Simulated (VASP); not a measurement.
MgTe (space group P6_3mc): the measured cell of entry 9008870 of the Crystallography Open Database is

```
CELL_PARAMETERS angstrom
      4.52000     0.00000     0.00000
     -2.26000     3.91444     0.00000
      0.00000     0.00000     7.33000
ATOMIC_POSITIONS crystal
  Mg 0.33333 0.66667 0.00000
  Mg 0.66667 0.33333 0.50000
  Te 0.33333 0.66667 0.38500
  Te 0.66667 0.33333 0.88500
```

Computed with PBEsol GGA, VASP's PBE PAW potentials (set 64) (plane waves; VASP 6.6.1). Numerical set-up: 400 eV cut-off, 6×6×4 Γ-centred mesh, tetrahedra with Blöchl corrections, potentials Mg Te.

The calculation is for a static lattice at zero pressure; the measurement, whose temperature isn't given here, holds thermal and zero-point expansion. The entry's conditions were not checked, so it may have been measured under pressure.

Question: How far does the relaxed conventional cell lie from the measured one?

Answer: 
|  | measured | computed | difference |
|---|---|---|---|
| a (Å) | 4.520 | 4.570 | +1.1 % |
| c (Å) | 7.330 | 7.387 | +0.8 % |
| V (Å³/atom) | 32.42 | 33.41 | +3.0 % |

The structure comes from a measured MgTe entry (P6_3mc) of the Crystallography Open Database, whose conditions weren't checked. It was relaxed first. Symmetry was kept, so distortions that lower it aren't found.
